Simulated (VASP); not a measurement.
Set up this calculation in VASP 6.6.1, as the native input.

```yaml
Task: single point
Functional: PBE
Potentials_or_basis: VASP PAW PBE potentials, release 64 (Zr_sv, Cu, S)
Cutoff: 520 eV
k_mesh: 8 × 8 × 8
Occupations: fermi-dirac, width 0.05 eV
Spin: no spin polarisation
Further_INCAR_settings: ALGO = Normal; EDIFF = 1e-07; NBANDS = 28
```

The structure of ZrCuS3 lies in POSCAR:

```
ZrCuS3
1.0
   -2.2927564000      2.4299969500      5.1774725400
    2.2927564000     -2.4299969500      5.1774725400
    2.2927564000      2.4299969500     -5.1774725400
Zr Cu S
1 1 3
Direct
    0.0000000000      0.0000000000      0.0000000000
    0.0000000000      0.5000000000      0.5000000000
    0.7823380200      0.7823380200      0.0000000000
    0.5000000000      0.0000000000      0.5000000000
    0.2176619800      0.2176619800      0.0000000000
```

The cell was built by a generator and needn't be a form met in nature.

These files were run (other wordings do the same):

INCAR

```
PREC = Accurate
ENCUT = 520
EDIFF = 1E-7
ISMEAR = -1
SIGMA = 0.05
LREAL = False
LASPH = True
NELM = 80
ALGO = Normal
ISIF = 2
LWAVE = False
LCHARG = False
GGA = PE
NBANDS = 28
```

KPOINTS

```
Automatic mesh
0
Gamma
  8 8 8
```

Potentials or basis: VASP PAW PBE potentials, release 64 (Zr_sv, Cu, S).

The run is started by

```console
$ cat potpaw_PBE.64/Zr_sv/POTCAR potpaw_PBE.64/Cu/POTCAR potpaw_PBE.64/S/POTCAR > POTCAR
$ mpirun -np 1 vasp_std > vasp.out
```

It gave:

| Property | Result |
| --- | --- |
| Pressure | 12.2 GPa |
| Largest force | 2.505 eV/Å |
| Band gap on the k mesh | none (metal or under the smearing width) |

Caveat: the run has no spin polarisation; forces of over 1 eV/Å show positions far from the minimum, so gaps and moduli don't describe the material at rest.

Run time: 6.9 min on 1 thread of AMD EPYC 9R45 96-Core Processor (Zen 5) (shared host), peak memory 0.5 GiB.
